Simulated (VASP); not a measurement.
# NbHO2 in VASP: further runs, part 2 of 3

VASP 6.6.1. Earlier steps stand in the parts before.

**3. Single point, PBE (species swapped into a sheet of the NiHO2 type)**

File INCAR:

```
SYSTEM = NbHO2
PREC = Accurate
ENCUT = 520
EDIFF = 1E-6
ISMEAR = 0
SIGMA = 0.01
LREAL = .FALSE.
LASPH = .TRUE.
NELM = 80
ALGO = Fast
ISIF = 2
LWAVE = .FALSE.
LCHARG = .TRUE.
LDIPOL = .TRUE.
IDIPOL = 3
DIPOL = 0.5 0.5 0.296
GGA = PE
LELF = .TRUE.
LVHAR = .TRUE.
LVACPOTAV = .TRUE.
NBANDS = 21
```

File KPOINTS:

```
Automatic mesh
0
G
  15 15 1
  0 0 0
```

File POSCAR:

```
NbHO2
1.0
    3.0070711806      0.0000002927      0.0000000000
   -1.5035358438      2.6041998870      0.0000000000
    0.0000000000      0.0000000000     30.4103401600
Nb H O
1 1 2
Direct
    0.3333333333      0.6666666667      0.2738589687
    0.0000000000      0.0000000000      0.3525476204
    0.6666666667      0.3333333333      0.2374341026
    0.0000000000      0.0000000000      0.3202734113
```

Potentials or basis: VASP PAW PBE potentials, release 64 (Nb_sv, H, O).

On the command line:

```bash
> cat potpaw_PBE.64/Nb_sv/POTCAR potpaw_PBE.64/H/POTCAR potpaw_PBE.64/O/POTCAR > POTCAR
> mpirun -np 1 vasp_std > vasp.out
```

OUTCAR:

```text
SYSTEM = NbHO2
   PREC = Accurate
   ENCUT = 520
   EDIFF = 1E-6
   ISMEAR = 0
   LREAL = .FALSE.
   LASPH = .TRUE.
   NELM = 80
   ISIF = 2
   GGA = PE

 ion  position               nearest neighbor table
   1  0.333  0.667  0.274-   3 2.06   3 2.06   3 2.06   4 2.24   4 2.24   4 2.24
   2  0.000  0.000  0.353-   4 0.98
   3  0.667  0.333  0.237-   1 2.06   1 2.06   1 2.06
   4  0.000  0.000  0.320-   2 0.98   1 2.24   1 2.24   1 2.24

  LATTYP: Found a hexagonal cell.
 ALAT       =     3.0070711806
 C/A-ratio  =    10.1129432373

  Lattice vectors:

 A1 = (   3.0070711806,   0.0000002927,   0.0000000000)
 A2 = (  -1.5035358438,   2.6041998870,   0.0000000000)
 A3 = (   0.0000000000,   0.0000000000,  30.4103401600)

Analysis of symmetry for initial positions (statically):
=====================================================================
 Subroutine PRICEL returns:
 Original cell was already a primitive cell.

 Routine SETGRP: Setting up the symmetry group for a
 hexagonal supercell.

 Subroutine GETGRP returns: Found  6 space group operations
 (whereof  6 operations were pure point group operations)
 out of a pool of 24 trial point group operations.

The static configuration has the point symmetry C_3v.

Analysis of symmetry for dynamics (positions and initial velocities):
=====================================================================
 Subroutine PRICEL returns:
 Original cell was already a primitive cell.

 Routine SETGRP: Setting up the symmetry group for a
 hexagonal supercell.

 Subroutine GETGRP returns: Found  6 space group operations
 (whereof  6 operations were pure point group operations)
 out of a pool of 24 trial point group operations.

The dynamic configuration has the point symmetry C_3v.

 Subroutine INISYM returns: Found  6 space group operations
 (whereof  6 operations are pure point group operations),
 and found     1 'primitive' translations

----------------------------------------------------------------------------------------

                                     Primitive cell

  volume of cell :     238.1438

  direct lattice vectors                    reciprocal lattice vectors
     3.007071181  0.000000293  0.000000000     0.332549475  0.191997572  0.000000000
    -1.503535844  2.604199887  0.000000000    -0.000000037  0.383995080  0.000000000
     0.000000000  0.000000000 30.410340160     0.000000000  0.000000000  0.032883552

  length of vectors
     3.007071181  3.007071181 30.410340160     0.383995080  0.383995080  0.032883552

  position of ions in fractional coordinates (direct lattice)
     0.333333333  0.666666667  0.273858969
     0.000000000  0.000000000  0.352547620
     0.666666667  0.333333333  0.237434103
     0.000000000  0.000000000  0.320273411

  ion indices of the primitive-cell ions
   primitive index   ion index
                 1           1
                 2           2
                 3           3
                 4           4

----------------------------------------------------------------------------------------

 KPOINTS: Automatic mesh

Automatic generation of k-mesh.
 Grid dimensions read from file:
 generate k-points for:   15   15    1

 Generating k-lattice:

  Cartesian coordinates                     Fractional coordinates (reciprocal lattice)
     0.022169965  0.012799838  0.000000000     0.066666667  0.000000000  0.000000000
    -0.000000002  0.025599672  0.000000000    -0.000000000  0.066666667  0.000000000
     0.000000000  0.000000000  0.032883552     0.000000000  0.000000000  1.000000000

  Length of vectors
     0.025599672  0.025599672  0.032883552

  Shift w.r.t. Gamma in fractional coordinates (k-lattice)
     0.000000000  0.000000000  0.000000000

 Subroutine IBZKPT returns following result:
 ===========================================

 Found     27 irreducible k-points:

 Following reciprocal coordinates:
            Coordinates               Weight
  0.000000  0.000000  0.000000      1.000000
  0.066667  0.000000  0.000000      6.000000
  0.133333  0.000000  0.000000      6.000000
  0.200000 -0.000000  0.000000      6.000000
  0.266667  0.000000  0.000000      6.000000
  0.333333  0.000000  0.000000      6.000000
[... 16 lines left out ...]
  0.333333  0.200000  0.000000     12.000000
  0.400000  0.200000  0.000000      6.000000
 [... further k-points ...]
   k-points           NKPTS =     27   k-points in BZ     NKDIM =     27   number of bands    NBANDS=     21
   number of dos      NEDOS =    301   number of ions     NIONS =      4
   total plane-waves  NPLWV = 138240
   dimension x,y,z NGX =    24 NGY =   24 NGZ =  240
   dimension x,y,z NGXF=    48 NGYF=   48 NGZF=  480
   ions per type =               1   1   2
   NGX,Y,Z   is equivalent  to a cutoff of  13.27, 13.27, 13.12 a.u.
   NGXF,Y,Z  is equivalent  to a cutoff of  26.54, 26.54, 26.24 a.u.
 SYSTEM =  NbHO2
   PREC   = accura    normal or accurate (medium, high low for compatibility)
   ISTART =      0    job   : 0-new  1-cont  2-samecut
   ICHARG =      2    charge: 1-file 2-atom 10-const
   ISPIN  =      1    spin polarized calculation?
   LNONCOLLINEAR =      F non collinear calculations
   LSORBIT =      F    spin-orbit coupling
   LASPH  =      T    aspherical Exc in radial PAW
   ENCUT  =  520.0 eV  38.22 Ry    6.18 a.u.   5.59  5.59 56.54*2*pi/ulx,y,z
   NELM   =     80;   NELMIN=  2; NELMDL= -5     # of ELM steps
   EDIFF  = 0.1E-05   stopping-criterion for ELM
   LREAL  =      F    real-space projection
   EDIFFG = 0.1E-04   stopping-criterion for IOM
   NSW    =      0    number of steps for IOM
   IBRION =     -1    ionic relax: 0-MD 1-quasi-New 2-CG
   NFREE  =      0    steps in history (QN), initial steepest desc. (CG)
   ISIF   =      2    stress and relaxation
   ISYM   =      2    0-nonsym 1-usesym 2-fastsym
   POTIM  = 0.5000    time-step for ionic-motion
   TEBEG  =    0.0;   TEEND  =   0.0 temperature during run
   PSTRESS=    0.0 pullay stress
   NELECT =      26.0000    total number of electrons
   NUPDOWN=      -1.0000    fix difference up-down
   EMIN   =  10.00;   EMAX   =-10.00  energy-range for DOS
   EFERMI =   0.00;   METHOD = LEGACY
   ISMEAR =     0;   SIGMA  =   0.01  broadening in eV -4-tet -1-fermi 0-gaus
   EFERMI_NEDOS =   21; number of points for ismear=-14 and -15
   IALGO  =     68    algorithm
   IMIX   =      4    mixing-type and parameters
     AMIX     =   0.40;   BMIX     =  1.00
     AMIX_MAG =   1.60;   BMIX_MAG =  1.00
  volume/ion in A,a.u.               =      59.54       401.77
  Fermi-wavevector in a.u.,A,eV,Ry     =   0.782443  1.478603  8.329724  0.612217
  Thomas-Fermi vector in A             =   1.886168
   LORBIT       =      0    0 simple, 1 ext, 2 COOP (PROOUT), +10 PAW based schemes
   GGA     = PE    functional components
   LHFCALC =     F    Hartree Fock is set to
   AEXX    =    0.0000 exact exchange contribution
   IVDW    =     0    specifies the selected vdW correction
   LEPSILON=     F    determine dielectric tensor
   LRPA    =     F    only Hartree local field effects (RPA)
 non-spin polarized calculation
 RMM-DIIS sequential band-by-band and
 Gauss-broadening in eV      SIGMA  =   0.01
  energy-cutoff  :      520.00
  volume of cell :      238.14
 maximum number of plane-waves:      6485
 NGX is ok and might be reduce to    24
   NGX = 11   NGY = 11   NGZ =113

 number of electron      26.0000008 magnetization

 dipolmoment           0.000000      0.000000     -0.148253 electrons x Angstroem

 Free energy of the ion-electron system (eV)
  ---------------------------------------------------
  ext. energy  EPLUGINS =         0.00000000
  ---------------------------------------------------
  free energy    TOTEN  =       -29.66278469 eV

  energy without entropy =      -29.66262186  energy(sigma->0) =      -29.66270327

 E-fermi :  -1.9798     XC(G=0):  -2.3678

 val. band max:       -2.1772808968   @ k =   0.3333   0.2667   0.0000
 cond. band min:      -1.9758983971   @ k =   0.0667   0.0667   0.0000
 fundamental gap:      0.2013824997
 Fermi energy:        -1.9797681004

 k-point     1 :       0.0000    0.0000    0.0000
  band No.  band energies     occupation
      1     -58.3689      2.00000
      2     -34.6397      2.00000
      3     -33.9837      2.00000
      4     -33.9837      2.00000
      5     -24.3802      2.00000
      6     -21.2808      2.00000
[... 550 lines left out ...]
      5     -23.9804      2.00000
      6     -21.0045      2.00000
[... 13 lines left out ...]
     20       7.1340      0.00000
     21       8.5658      0.00000

 [... further k-points ...]
[... 5 lines left out ...]
  --------------------------------------------------------------------------------------
  -------------------------------------------------------------------------------------
  Total       -0.1377447     -0.1377447      0.0191370      0.0000000     -0.0000000     -0.0000000
  in kB       -0.9267152     -0.9267152      0.1287496      0.0000000     -0.0000000     -0.0000000
  external PRESSURE =      -0.5748936 kB  Pullay stress =       0.0000000 kB

 VOLUME and BASIS-vectors are now :
 -----------------------------------------------------------------------------
  energy-cutoff  :      520.00
  volume of cell :      238.14
      direct lattice vectors                 reciprocal lattice vectors
     3.007071181  0.000000293  0.000000000     0.332549475  0.191997572  0.000000000
    -1.503535844  2.604199887  0.000000000    -0.000000037  0.383995080  0.000000000
     0.000000000  0.000000000 30.410340160     0.000000000  0.000000000  0.032883552

 POSITION                                       TOTAL-FORCE (eV/Angst)
 -----------------------------------------------------------------------------------
     -0.00000      1.73613      8.32814         0.000000      0.000000     -0.125294
      0.00000      0.00000     10.72109         0.000000     -0.000000      0.111549
      1.50354      0.86807      7.22045        -0.000000     -0.000000      0.076177
      0.00000      0.00000      9.73962         0.000000      0.000000     -0.062432
 -----------------------------------------------------------------------------------
    total drift:                                0.000000     -0.000000     -0.003799

  FREE ENERGIE OF THE ION-ELECTRON SYSTEM (eV)
  ---------------------------------------------------
  free  energy   TOTEN  =       -29.6627846920 eV

  energy  without entropy=      -29.6626218563  energy(sigma->0) =      -29.66270327

 vacuum level on the upper side and lower side of the slab         0.338         3.763
```

stdout:

```text
POSCAR found type information on POSCAR NbH O
 POSCAR found :  3 types and       4 ions
 scaLAPACK will be used
 LDA part: xc-table for (Slater+PW92), standard interpolation
 POSCAR, INCAR and KPOINTS ok, starting setup
 FFT: planning ... GRIDC
 FFT: planning ... GRID_SOFT
 FFT: planning ... GRID
 WAVECAR not read
 entering main loop
WARNING in EDDRMM: call to ZHEGV failed, returncode =   6  3      6
WARNING in EDDRMM: call to ZHEGV failed, returncode =   6  3      8
WARNING in EDDRMM: call to ZHEGV failed, returncode =   8  4     12
 -----------------------------------------------------------------------------
|                                                                             |
|           W    W    AA    RRRRR   N    N  II  N    N   GGGG   !!!           |
|           W    W   A  A   R    R  NN   N  II  NN   N  G    G  !!!           |
|           W    W  A    A  R    R  N N  N  II  N N  N  G       !!!           |
|           W WW W  AAAAAA  RRRRR   N  N N  II  N  N N  G  GGG   !            |
|           WW  WW  A    A  R   R   N   NN  II  N   NN  G    G                |
|           W    W  A    A  R    R  N    N  II  N    N   GGGG   !!!           |
|                                                                             |
|     Did not find any points to average over, which means that no vacuum     |
|     field-free region was found. Please increase the size of  your cell     |
|     in the dimension of the dipole correction to obtain accurate            |
|     workfunction values.                                                    |
|                                                                             |
 -----------------------------------------------------------------------------
```

Run time: 15 min. Hardware: 1 thread of Intel Xeon Platinum 8375C at 2.90GHz (Ice Lake), shared host; peak memory 0.44 GiB.

What came out:

| Quantity | Value |
| --- | --- |
| Free energy | -29.6628 eV |
| Largest force | 0.125 eV/Å |
| Band gap on the k mesh | none (metal or under the smearing width) |
| Work function of the upper face | 2.32 eV |
| Work function of the lower face | 5.74 eV |

Forces in eV/Å, atoms in the order of the input:
```
Nb   0.000  0.000 -0.125
H    0.000  0.000  0.112
O    0.000  0.000  0.076
O    0.000  0.000 -0.062
```

**4. Single point, PBE (species swapped into a sheet of the NiHO2 type)**

File INCAR:

```
SYSTEM = NbHO2
PREC = Accurate
ENCUT = 520
EDIFF = 1E-7
ISMEAR = 0
SIGMA = 0.1
LREAL = .FALSE.
LASPH = .TRUE.
NELM = 100
ALGO = Normal
ISIF = 2
LWAVE = .FALSE.
LCHARG = .FALSE.
LDIPOL = .TRUE.
IDIPOL = 3
DIPOL = 0.5 0.5 0.296
GGA = PE
NBANDS = 21
```

File KPOINTS:

```
regular mesh
0
G
  6 6 1
  0 0 0
```

POSCAR is that of step 3.

On the command line:

```bash
> cat potpaw_PBE.64/Nb_sv/POTCAR potpaw_PBE.64/H/POTCAR potpaw_PBE.64/O/POTCAR > POTCAR
> mpirun -np 1 vasp_std > vasp.out
```

Wall time 2.7 min (1 thread of Intel Xeon Platinum 8375C at 2.90GHz (Ice Lake), shared host); peak memory 0.36 GiB.

The run converged. Its results:

```yaml
Free_energy: -29.6687 eV
Largest_force: 0.119 eV/Å
Band_gap_on_the_k_mesh: 0.10 eV, indirect (least direct gap 0.50 eV)
```

Forces in eV/Å, atoms in the order of the input:
```
Nb   0.000  0.000  0.012
H    0.000  0.000  0.096
O    0.000  0.000  0.011
O    0.000  0.000 -0.119
```

Levels at points of the mesh, in eV from the valence-band top:
| k point | band 11 | band 12 | band 13 | band 14 | band 15 | band 16 |
| --- | --- | --- | --- | --- | --- | --- |
| (0.00, 0.00, 0.00) | -4.45 | -4.45 | -0.40 | 0.10 | 0.10 | 0.22 |
| (0.50, 0.00, 0.00) | -5.01 | -4.62 | -1.19 | 2.33 | 2.54 | 2.61 |

[end of part 2 of 3]
